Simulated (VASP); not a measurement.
All values below come from r2SCAN meta-GGA, VASP's PBE PAW potentials (set 64) (plane waves; VASP 6.6.1).

The input files of a VASP run:

**INCAR**
```
SYSTEM = Li2NiO2
PREC = Accurate
ENCUT = 520
EDIFF = 1E-6
NELM = 100
ALGO = Normal
LREAL = .FALSE.
LASPH = .TRUE.
ISMEAR = 0
SIGMA = 0.05
METAGGA = R2SCAN
LMIXTAU = .TRUE.
LMAXMIX = 4
ISPIN = 2
LORBIT = 11
LWAVE = .FALSE.
LCHARG = .FALSE.
ISIF = 2
```

### KPOINTS
```
Automatic mesh
0
gamma
 8 8 3
0 0 0
```

**POSCAR**
```
Li2NiO2
1
    3.0946901908     0.0000000000     0.0000000000
   -1.5473450954     2.6800805047     0.0000000000
    0.0000000000    -0.0000000000     9.9801322692
Li Ni O
4 2 4
Direct
  0.3333330000   0.6666670000   0.4280272464
  0.3333330000   0.6666670000   0.9280272464
  0.6666670000   0.3333330000   0.0719727536
  0.6666670000   0.3333330000   0.5719727536
  0.0000000000   0.0000000000   0.2500000000
  0.0000000000   0.0000000000   0.7500000000
  0.6666670000   0.3333330000   0.3669194098
  0.6666670000   0.3333330000   0.8669194098
  0.3333330000   0.6666670000   0.1330805902
  0.3333330000   0.6666670000   0.6330805902
```

POTCAR, in this order: Li_sv Ni O (PBE.64 set). Program: vasp_std. The INCAR's MAGMOM line is left out here: it starts the two Ni atoms at +1.6 and -1.6 μB and all other atoms at zero, so that ferromagnetic Ni layers alternate along c.

The run wrote:

File OSZICAR:
```
       N       E                     dE             d eps       ncg     rms          rms(c)
DAV:   1     0.589689914676E+03    0.58969E+03   -0.27591E+04  3408   0.207E+03
DAV:   2     0.452018221446E+00   -0.58924E+03   -0.56559E+03  3584   0.530E+02
DAV:   3    -0.843735087018E+02   -0.84826E+02   -0.83382E+02  4158   0.198E+02
DAV:   4    -0.972716612750E+02   -0.12898E+02   -0.12679E+02  6214   0.549E+01
DAV:   5    -0.979316264404E+02   -0.65997E+00   -0.65747E+00  4704   0.152E+01    0.297E+01
DAV:   6    -0.887436838869E+02    0.91879E+01   -0.21900E+02  4454   0.149E+02    0.511E+01
DAV:   7    -0.790542739317E+02    0.96894E+01   -0.24865E+01  4726   0.844E+01    0.151E+01
DAV:   8    -0.746749944489E+02    0.43793E+01   -0.61573E+00  4994   0.421E+01    0.829E+00
DAV:   9    -0.741369857765E+02    0.53801E+00   -0.16504E+00  4082   0.115E+01    0.259E+00
DAV:  10    -0.740274603490E+02    0.10953E+00   -0.32133E-01  4880   0.579E+00    0.725E-01
DAV:  11    -0.741921293347E+02   -0.16467E+00   -0.93368E-02  4170   0.292E+00    0.572E-01
DAV:  12    -0.741904683744E+02    0.16610E-02   -0.82053E-03  5276   0.994E-01    0.357E-01
DAV:  13    -0.741855838962E+02    0.48845E-02   -0.10016E-02  4636   0.127E+00    0.191E-01
DAV:  14    -0.741907349050E+02   -0.51510E-02   -0.21379E-03  4000   0.432E-01    0.792E-02
DAV:  15    -0.741912737866E+02   -0.53888E-03   -0.47247E-04  3766   0.158E-01    0.232E-02
DAV:  16    -0.741913118075E+02   -0.38021E-04   -0.86014E-05  4146   0.737E-02    0.181E-02
DAV:  17    -0.741913200465E+02   -0.82389E-05   -0.16252E-05  4400   0.331E-02    0.112E-02
DAV:  18    -0.741913249765E+02   -0.49301E-05   -0.41450E-06  3592   0.179E-02    0.544E-03
DAV:  19    -0.741913306643E+02   -0.56877E-05   -0.13039E-06  2700   0.110E-02    0.223E-03
DAV:  20    -0.741913314754E+02   -0.81111E-06   -0.50305E-07  1888   0.965E-03
   1 F= -.74191331E+02 E0= -.74191331E+02  d E =-.124736E-14  mag=    -0.0000
```

**OUTCAR**
```
------------------------ aborting loop because EDIFF is reached ----------------------------------------
  FORCE on cell =-STRESS in cart. coord.  units (eV):
  Direction    XX          YY          ZZ          XY          YZ          ZX
  --------------------------------------------------------------------------------------
  Total       -0.0013239     -0.0013239     -0.0003118      0.0000000      0.0000000     -0.0000000
  in kB       -0.0256259     -0.0256259     -0.0060348      0.0000000      0.0000000     -0.0000000
  external PRESSURE =      -0.0190955 kB  Pullay stress =       0.0000000 kB
  volume of cell :       82.78
      direct lattice vectors                 reciprocal lattice vectors
     3.094690191  0.000000000  0.000000000     0.323134123  0.186561560  0.000000000
    -1.547345095  2.680080505  0.000000000     0.000000000  0.373123120  0.000000000
     0.000000000  0.000000000  9.980132269     0.000000000  0.000000000  0.100199073
 POSITION                                       TOTAL-FORCE (eV/Angst)
 -----------------------------------------------------------------------------------
     -0.00000      1.78672      4.27177         0.000000     -0.000000     -0.017251
     -0.00000      1.78672      9.26183         0.000000     -0.000000     -0.017251
      1.54735      0.89336      0.71830         0.000000      0.000000      0.017251
      1.54735      0.89336      5.70836        -0.000000      0.000000      0.017251
      0.00000      0.00000      2.49503         0.000000     -0.000000      0.000000
      0.00000      0.00000      7.48510         0.000000     -0.000000      0.000000
      1.54735      0.89336      3.66190        -0.000000      0.000000     -0.003069
      1.54735      0.89336      8.65197        -0.000000      0.000000     -0.003069
     -0.00000      1.78672      1.32816         0.000000      0.000000      0.003069
     -0.00000      1.78672      6.31823         0.000000      0.000000      0.003069
 -----------------------------------------------------------------------------------
    total drift:                                0.000000     -0.000000      0.000000
  FREE ENERGIE OF THE ION-ELECTRON SYSTEM (eV)
  ---------------------------------------------------
  free  energy   TOTEN  =       -74.1913314754 eV

  energy  without entropy=      -74.1913314754  energy(sigma->0) =      -74.19133148

 total charge

# of ion       s       p       d       tot
------------------------------------------
    1        2.035   0.039   0.000   2.074
    2        2.035   0.039   0.000   2.074
    3        2.035   0.039   0.000   2.074
    4        2.035   0.039   0.000   2.074
    5        0.340   0.407   8.165   8.913
    6        0.340   0.407   8.165   8.913
    7        1.549   3.510   0.000   5.060
    8        1.549   3.510   0.000   5.060
    9        1.549   3.510   0.000   5.060
   10        1.549   3.510   0.000   5.060
--------------------------------------------------
tot         15.020  15.011  16.330  46.360

 magnetization (x)

# of ion       s       p       d       tot
------------------------------------------
    1        0.001   0.001   0.000   0.002
    2       -0.001  -0.001   0.000  -0.002
    3        0.001   0.001   0.000   0.002
    4       -0.001  -0.001   0.000  -0.002
    5       -0.001  -0.004   1.628   1.624
    6        0.001   0.004  -1.628  -1.624
    7        0.013   0.146   0.000   0.159
    8       -0.013  -0.146   0.000  -0.159
    9        0.013   0.146   0.000   0.159
   10       -0.013  -0.146   0.000  -0.159
--------------------------------------------------
tot          0.000   0.000   0.000   0.000
```
(Selected blocks of OUTCAR.)

The run has an antiferromagnetic start; other magnetic orders aren't compared here.

The structure comes from a computed database's Li2NiO2 entry (P-3m1); how it stands against other phases isn't given here. It was relaxed first.
